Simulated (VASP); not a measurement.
# Ag4W6C5 (an interface model) in VASP: work function with PBE

Aim: the work function of Ag4W6C5 (an interface model) with PBE.

Everything below comes from runs of VASP 6.6.1. Logs are shortened: lines on timing, memory, paths and dates and some standing lists are left out, and cuts for length are marked.

## 1. The structure

The cell holds a interface, 15 atoms: a = 2.923 Å, b = 2.923 Å, c = 36.354 Å, α = 90.00°, β = 90.00°, γ = 120.00°.

The cell was built by a generator and needn't be a form met in nature.

## 2. Work function, PBE

INCAR reads:

```
SYSTEM = Ag4W6C5
  ALGO = Fast
  DIPOL = 0.5 0.5 0.462
  EDIFF = 1E-6
  ENCUT = 520
  GGA = PE
  IDIPOL = 3
  ISIF = 2
  ISMEAR = 1
  KPAR = 4
  LASPH = .True.
  LCHARG = .True.
  LDIPOL = .True.
  LREAL = .False.
  LVACPOTAV = .True.
  LVHAR = .True.
  LWAVE = .False.
  NELM = 100
  PREC = Accurate
  SIGMA = 0.1
```

KPOINTS reads:

```
k-points
0
Gamma
  13 13 1
  0 0 0
```

POSCAR reads:

```
Ag4W6C5                                 
1.0
    1.4613884900      2.5311991400      0.0000000000
   -2.9227769700      0.0000000000      0.0000000000
    0.0000000000      0.0000000000     36.3535415100
  W               C               Ag            
     6     5     4
Selective dynamics
Direct
     0.0000000000000000    0.0000000000000000    0.1650458200000031   F   F   F
     0.0000000000000000    0.0000000000000000    0.2422820461504544   T   T   T
     0.0000000000000000    0.0000000000000000    0.3207531720921453   T   T   T
     0.0000000000000000    0.0000000000000000    0.3990642910898423   T   T   T
     0.0000000000000000    0.0000000000000000    0.4774669976472873   T   T   T
     0.0000000000000000    0.0000000000000000    0.5549625983014945   T   T   T
     0.6666669999999968    0.3333330000000032    0.2024488657014421   T   T   T
     0.6666669999999968    0.3333330000000032    0.2813430805916484   T   T   T
     0.6666669999999968    0.3333330000000032    0.3599498127145268   T   T   T
     0.6666669999999968    0.3333330000000032    0.4385491980128216   T   T   T
     0.6666669999999968    0.3333330000000032    0.5174572873650406   T   T   T
     0.0000000000000000    0.0000000000000000    0.6324894657131850   T   T   T
     0.6666669999999968    0.3333330000000032    0.6992862325711666   T   T   T
     0.3333330000000032    0.6666669999999968    0.7649781018666225   T   T   T
     1.0000000000000000    0.0000000000000000    0.8307377897351726   T   T   T
```

Potentials or basis: VASP PAW PBE potentials, release 64 (W_sv, C, Ag).

Run with:

```bash
cat potpaw_PBE.64/W_sv/POTCAR potpaw_PBE.64/C/POTCAR potpaw_PBE.64/Ag/POTCAR > POTCAR
mpirun -np 4 vasp_std > vasp.out
```

OUTCAR:

```text
SYSTEM = Ag4W6C5
   EDIFF = 1E-6
   ENCUT = 520
   GGA = PE
   ISIF = 2
   ISMEAR = 1
   LASPH = .True.
   LREAL = .False.
   NELM = 100
   PREC = Accurate

 ion  position               nearest neighbor table
   1  0.000  0.000  0.165-   7 2.17   7 2.17   7 2.17   2 2.81
   2  0.000  0.000  0.242-   8 2.21   8 2.21   8 2.21   7 2.22   7 2.22   7 2.22   1 2.81   3 2.85

   3  0.000  0.000  0.321-   9 2.21   9 2.21   9 2.21   8 2.21   8 2.21   8 2.21   4 2.85   2 2.85

   4  0.000  0.000  0.399-   9 2.21   9 2.21   9 2.21  10 2.22  10 2.22  10 2.22   3 2.85   5 2.85

   5  0.000  0.000  0.477-  10 2.20  10 2.20  10 2.20  11 2.23  11 2.23  11 2.23   6 2.82   4 2.85

   6  0.000  0.000  0.555-  11 2.17  11 2.17  11 2.17   5 2.82  12 2.82
   7  0.667  0.333  0.202-   1 2.17   1 2.17   1 2.17   2 2.22   2 2.22   2 2.22
   8  0.667  0.333  0.281-   2 2.21   2 2.21   2 2.21   3 2.21   3 2.21   3 2.21
   9  0.667  0.333  0.360-   4 2.21   4 2.21   4 2.21   3 2.21   3 2.21   3 2.21
  10  0.667  0.333  0.439-   5 2.20   5 2.20   5 2.20   4 2.22   4 2.22   4 2.22
  11  0.667  0.333  0.517-   6 2.17   6 2.17   6 2.17   5 2.23   5 2.23   5 2.23
  12  0.000  0.000  0.632-   6 2.82  13 2.96  13 2.96  13 2.96
  13  0.667  0.333  0.699-  14 2.92  14 2.92  14 2.92  12 2.96  12 2.96  12 2.96
  14  0.333  0.667  0.765-  13 2.92  13 2.92  13 2.92  15 2.93  15 2.93  15 2.93
  15  0.000  0.000  0.831-  14 2.93  14 2.93  14 2.93

  LATTYP: Found a hexagonal cell.
 ALAT       =     2.9227770023
 C/A-ratio  =    12.4380140810

  Lattice vectors:

 A1 = (   1.4613884900,   2.5311991400,   0.0000000000)
 A2 = (  -2.9227769700,   0.0000000000,   0.0000000000)
 A3 = (   0.0000000000,   0.0000000000,  36.3535415100)

Analysis of symmetry for initial positions (statically):
=====================================================================
 Subroutine PRICEL returns:
 Original cell was already a primitive cell.

 Routine SETGRP: Setting up the symmetry group for a
 hexagonal supercell.

 Subroutine GETGRP returns: Found  6 space group operations
 (whereof  6 operations were pure point group operations)
 out of a pool of 24 trial point group operations.

The static configuration has the point symmetry C_3v.

Analysis of symmetry for dynamics (positions and initial velocities):
=====================================================================
 Subroutine PRICEL returns:
 Original cell was already a primitive cell.

 Routine SETGRP: Setting up the symmetry group for a
 hexagonal supercell.

 Subroutine GETGRP returns: Found  6 space group operations
 (whereof  6 operations were pure point group operations)
 out of a pool of 24 trial point group operations.
[... 163 lines left out ...]
   LHFCALC =     F    Hartree Fock is set to
   AEXX    =    0.0000 exact exchange contribution
   IVDW    =     0    specifies the selected vdW correction
   LEPSILON=     F    determine dielectric tensor
   LRPA    =     F    only Hartree local field effects (RPA)
 non-spin polarized calculation
 RMM-DIIS sequential band-by-band and
 Methfessel and Paxton  Order N= 1 SIGMA  =   0.10
  energy-cutoff  :      520.00
  volume of cell :      268.95
 maximum number of plane-waves:      7383
 NGX is ok and might be reduce to    24
   NGX = 11   NGY = 11   NGZ =135

 dipolmoment           0.000000      0.000000      0.000229 electrons x Angstroem

 number of electron     148.0000022 magnetization

 dipolmoment           0.000000      0.000000     -0.032066 electrons x Angstroem

 Free energy of the ion-electron system (eV)
  ---------------------------------------------------
  ext. energy  EPLUGINS =         0.00000000
  ---------------------------------------------------
  free energy    TOTEN  =      -133.00189335 eV

  energy without entropy =     -133.00187453  energy(sigma->0) =     -133.00188708

 E-fermi :   5.8009     XC(G=0):  -9.9552

 val. band max:        5.7852156317   @ k =   0.0769   0.0000   0.0000
 cond. band min:       5.8356576638   @ k =   0.0769   0.0000   0.0000
 fundamental gap:      0.0504420321
 Fermi energy:         5.8009288952

 k-point     1 :       0.0000    0.0000    0.0000
  band No.  band energies     occupation
      1     -68.4829      2.00000
      2     -68.4712      2.00000
      3     -68.4147      2.00000
      4     -68.3651      2.00000
      5     -68.3448      2.00000
      6     -68.2358      2.00000
[... 1858 lines left out ...]
     85       9.7386      0.00000
     86       9.9465      0.00000
 [bands above 86 left out]

------------------------ aborting loop because EDIFF is reached ----------------------------------------

  FORCE on cell =-STRESS in cart. coord.  units (eV):
  Direction    XX          YY          ZZ          XY          YZ          ZX
  --------------------------------------------------------------------------------------
  -------------------------------------------------------------------------------------
  Total       -5.1910227     -5.1910228     -0.2577623     -0.0000000      0.0000000     -0.0000000
  in kB      -30.9239379    -30.9239387     -1.5355403     -0.0000001      0.0000000     -0.0000000
  external PRESSURE =     -21.1278056 kB  Pullay stress =       0.0000000 kB

 VOLUME and BASIS-vectors are now :
 -----------------------------------------------------------------------------
  energy-cutoff  :      520.00
  volume of cell :      268.95
      direct lattice vectors                 reciprocal lattice vectors
     1.461388490  2.531199140  0.000000000     0.000000000  0.395069666  0.000000000
    -2.922776970  0.000000000  0.000000000    -0.342140372  0.197534834  0.000000000
     0.000000000  0.000000000 36.353541510     0.000000000  0.000000000  0.027507636

 POSITION                                       TOTAL-FORCE (eV/Angst)
 -----------------------------------------------------------------------------------
      0.00000      0.00000      6.00000        -0.000000     -0.000000      0.013427
      0.00000      0.00000      8.80781        -0.000000      0.000000      0.001078
      0.00000      0.00000     11.66051        -0.000000     -0.000000      0.000426
      0.00000      0.00000     14.50740        -0.000000     -0.000000     -0.010380
      0.00000      0.00000     17.35762        -0.000000     -0.000000      0.002402
      0.00000      0.00000     20.17486        -0.000000     -0.000000      0.014436
      0.00000      1.68747      7.35973        -0.000000     -0.000000      0.000360
      0.00000      1.68747     10.22782         0.000000     -0.000000     -0.000598
      0.00000      1.68747     13.08545        -0.000000     -0.000000     -0.002871
      0.00000      1.68747     15.94282         0.000000     -0.000000     -0.011051
      0.00000      1.68747     18.81140         0.000000     -0.000000      0.003999
      0.00000      0.00000     22.99323        -0.000000     -0.000000      0.003558
      0.00000      1.68747     25.42153         0.000000      0.000000     -0.010048
     -1.46139      0.84373     27.80966         0.000000      0.000000      0.001789
      0.00000      0.00000     30.20026        -0.000000     -0.000000     -0.006525
 -----------------------------------------------------------------------------------
    total drift:                               -0.001661     -0.000959     -0.002232

  FREE ENERGIE OF THE ION-ELECTRON SYSTEM (eV)
  ---------------------------------------------------
  free  energy   TOTEN  =      -133.0018933506 eV

  energy  without entropy=     -133.0018745270  energy(sigma->0) =     -133.00188708

 vacuum level on the upper side and lower side of the slab        10.050        10.841
```

OSZICAR:

```text
N       E                     dE             d eps       ncg     rms          rms(c)
DAV:   1     0.176509701833E+04    0.17651E+04   -0.83511E+04  3888   0.176E+03
DAV:   2    -0.224991887597E+02   -0.17876E+04   -0.17339E+04  3944   0.529E+02
DAV:   3    -0.145524698545E+03   -0.12303E+03   -0.11948E+03  4608   0.134E+02
DAV:   4    -0.151374280754E+03   -0.58496E+01   -0.56971E+01  4568   0.262E+01
[... 44 lines left out ...]
RMM:  49    -0.133001917797E+03   -0.14438E-04   -0.32213E-05  4543   0.128E-02    0.242E-02
RMM:  50    -0.133001897641E+03    0.20156E-04   -0.88159E-06  3949   0.792E-03    0.176E-02
RMM:  51    -0.133001889360E+03    0.82807E-05   -0.24551E-05  4819   0.113E-02    0.989E-03
RMM:  52    -0.133001892752E+03   -0.33915E-05   -0.99914E-06  4050   0.737E-03    0.539E-03
RMM:  53    -0.133001893351E+03   -0.59899E-06   -0.23564E-06  2870   0.380E-03
   1 F= -.13300189E+03 E0= -.13300189E+03  d E =-.188236E-04
```

stdout:

```text
POSCAR found type information on POSCAR W C Ag
 POSCAR found :  3 types and      15 ions
 scaLAPACK will be used
 LDA part: xc-table for (Slater+PW92), standard interpolation
 POSCAR, INCAR and KPOINTS ok, starting setup
 FFT: planning ... GRIDC
 FFT: planning ... GRID_SOFT
 FFT: planning ... GRID
 WAVECAR not read
 entering main loop
 -----------------------------------------------------------------------------
|                                                                             |
|           W    W    AA    RRRRR   N    N  II  N    N   GGGG   !!!           |
|           W    W   A  A   R    R  NN   N  II  NN   N  G    G  !!!           |
|           W    W  A    A  R    R  N N  N  II  N N  N  G       !!!           |
|           W WW W  AAAAAA  RRRRR   N  N N  II  N  N N  G  GGG   !            |
|           WW  WW  A    A  R   R   N   NN  II  N   NN  G    G                |
|           W    W  A    A  R    R  N    N  II  N    N   GGGG   !!!           |
|                                                                             |
|     Did not find any points to average over, which means that no vacuum     |
|     field-free region was found. Please increase the size of  your cell     |
|     in the dimension of the dipole correction to obtain accurate            |
|     workfunction values.                                                    |
|                                                                             |
 -----------------------------------------------------------------------------
```

Wall time 13 min (4 MPI ranks of Intel Xeon Platinum 8488C (Sapphire Rapids), shared host); peak memory 0.65 GiB.

Results:

| Item | Value |
| --- | --- |
| Free energy | -133.0019 eV |
| Largest force | 0.014 eV/Å |
| Band gap on the k mesh | none (metal or under the smearing width) |
| Work function of the upper face | 4.25 eV |
| Work function of the lower face | 5.04 eV |

Forces on the atoms (eV/Å):
```
W    0.000  0.000  0.013
W    0.000  0.000  0.001
W    0.000  0.000  0.000
W    0.000  0.000 -0.010
W    0.000  0.000  0.002
W    0.000  0.000  0.014
C    0.000  0.000  0.000
C    0.000  0.000 -0.001
C    0.000  0.000 -0.003
C    0.000  0.000 -0.011
C    0.000  0.000  0.004
Ag   0.000  0.000  0.004
Ag   0.000  0.000 -0.010
Ag   0.000  0.000  0.002
Ag   0.000  0.000 -0.007
```

The run has no spin-orbit coupling, so splittings on W are missing.
